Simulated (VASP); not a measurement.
Method: PBE GGA, VASP's PBE PAW potentials (set 64) (plane waves; VASP).

The input files of a VASP run:

### KPOINTS
```
Automatic mesh
0
gamma
  4 4 4
```

**INCAR**
```
EDIFF=1E-6   # SCF stop (eV)
SIGMA=0.02
PREC=Accurate
LASPH=T   # aspherical one-centre terms
LWAVE=F
NELM=100
ALGO=Normal
LREAL=F   # projection in real space or not
ENCUT=300   # plane-wave cut-off (eV)
ISIF=2   # forces and stress, cell fixed
ISMEAR=-1   # Fermi-Dirac
SYSTEM=Sn
LCHARG=F
LMAXMIX=4
GGA=PE
```

### POSCAR
```
Sn
1
    0.0000000000     3.2445000000     3.2445000000
    3.2445000000     0.0000000000     3.2445000000
    3.2445000000     3.2445000000     0.0000000000
Sn
2
Direct
  0.0023650000  -0.0061870000   0.0072470000
  0.2476350000   0.2561870000   0.2427530000
```

POTCAR, in this order: Sn_d (PBE.64 set). Program: vasp_std.

The run wrote:

File OUTCAR:
```
 ion  position               nearest neighbor table
   1  0.002  0.994  0.007-   2 2.76   2 2.78   2 2.83   2 2.86
   2  0.248  0.256  0.243-   1 2.76   1 2.78   1 2.83   1 2.86
  LATTYP: Found a face centered cubic cell.
 ALAT       =     6.4890000000
 Subroutine PRICEL returns:
 Original cell was already a primitive cell.
 Subroutine GETGRP returns: Found  2 space group operations
The static configuration has the point symmetry C_1 .
 The point group associated with its full space group is S_2 .
The dynamic configuration has the point symmetry C_1 .
 Subroutine INISYM returns: Found  2 space group operations
 Subroutine IBZKPT returns following result:
 Found     36 irreducible k-points:

 Following reciprocal coordinates:
            Coordinates               Weight
  0.000000  0.000000  0.000000      1.000000
  0.250000  0.000000  0.000000      2.000000
  0.000000  0.250000  0.000000      2.000000
  0.000000  0.000000  0.250000      2.000000
  0.250000  0.250000  0.250000      2.000000
  0.500000  0.000000  0.000000      1.000000
  0.000000  0.500000  0.000000      1.000000
  0.000000  0.000000  0.500000      1.000000
  0.500000  0.500000  0.500000      1.000000
  0.250000  0.250000  0.000000      2.000000
  0.000000  0.250000  0.250000      2.000000
  0.250000  0.000000  0.250000      2.000000
  0.500000  0.250000  0.000000      2.000000
  0.000000  0.500000  0.250000      2.000000
  0.250000  0.000000  0.500000      2.000000
  0.250000  0.250000 -0.250000      2.000000
  0.500000  0.250000  0.500000      2.000000
  0.250000  0.500000  0.000000      2.000000
  0.250000 -0.250000 -0.250000      2.000000
  0.500000  0.500000  0.250000      2.000000
  0.000000  0.250000  0.500000      2.000000
 -0.250000  0.250000 -0.250000      2.000000
  0.250000  0.500000  0.500000      2.000000
...
```

**OSZICAR**
```
       N       E                     dE             d eps       ncg     rms          rms(c)
DAV:   1     0.178799145364E+03    0.17880E+03   -0.11560E+04  1298   0.163E+03
DAV:   2     0.880231303400E+01   -0.17000E+03   -0.16766E+03  1308   0.366E+02
DAV:   3    -0.706430816313E+01   -0.15867E+02   -0.15775E+02  1458   0.128E+02
DAV:   4    -0.748221245432E+01   -0.41790E+00   -0.41747E+00  1422   0.229E+01
DAV:   5    -0.749686708227E+01   -0.14655E-01   -0.14654E-01  1742   0.372E+00    0.327E+00
DAV:   6    -0.745120029863E+01    0.45667E-01   -0.24729E-02  1398   0.196E+00    0.195E+00
DAV:   7    -0.743015746389E+01    0.21043E-01   -0.57569E-02  1568   0.239E+00    0.175E-01
DAV:   8    -0.743244638342E+01   -0.22889E-02   -0.46227E-03  1348   0.789E-01    0.574E-02
DAV:   9    -0.743292577301E+01   -0.47939E-03   -0.54530E-04  1404   0.153E-01    0.219E-02
DAV:  10    -0.743295363286E+01   -0.27860E-04   -0.62166E-05  1376   0.670E-02    0.488E-03
DAV:  11    -0.743295780914E+01   -0.41763E-05   -0.79499E-06  1040   0.226E-02    0.215E-03
DAV:  12    -0.743295802903E+01   -0.21989E-06   -0.44908E-07   806   0.738E-03
   1 F= -.74329580E+01 E0= -.74325810E+01  d E =-.754086E-03
```

OUTCAR:
```
------------------------ aborting loop because EDIFF is reached ----------------------------------------
  FORCE on cell =-STRESS in cart. coord.  units (eV):
  Direction    XX          YY          ZZ          XY          YZ          ZX
  --------------------------------------------------------------------------------------
  Total        1.5618622      1.4362885      1.5432540     -0.2979792      0.0942854      0.7033264
  in kB       36.6336313     33.6882878     36.1971731     -6.9891306      2.2114729     16.4965891
  external PRESSURE =      35.5063641 kB  Pullay stress =       0.0000000 kB
  volume of cell :       68.31
      direct lattice vectors                 reciprocal lattice vectors
     0.000000000  3.244500000  3.244500000    -0.154106950  0.154106950  0.154106950
     3.244500000  0.000000000  3.244500000     0.154106950 -0.154106950  0.154106950
     3.244500000  3.244500000  0.000000000     0.154106950  0.154106950 -0.154106950
 POSITION                                       TOTAL-FORCE (eV/Angst)
 -----------------------------------------------------------------------------------
      3.24794      0.03119      3.23210        -0.027543     -0.422182      0.161793
      1.61881      1.59106      1.63465         0.027543      0.422182     -0.161793
 -----------------------------------------------------------------------------------
    total drift:                               -0.000000     -0.000000      0.000000
  FREE ENERGIE OF THE ION-ELECTRON SYSTEM (eV)
  ---------------------------------------------------
  free  energy   TOTEN  =        -7.4329580290 eV

  energy  without entropy=       -7.4322039433  energy(sigma->0) =       -7.43258099
```
(Selected blocks of OUTCAR.)

At this cut-off the stress carries a Pulay error, which pulls relaxed volumes low.

The structure is a typed Sn crystal. The cell was not relaxed at this level, atoms are displaced from their ideal sites. The k-mesh is coarse (spacing up to 0.42 per Å, 2π included), so the numbers may not be converged in it.
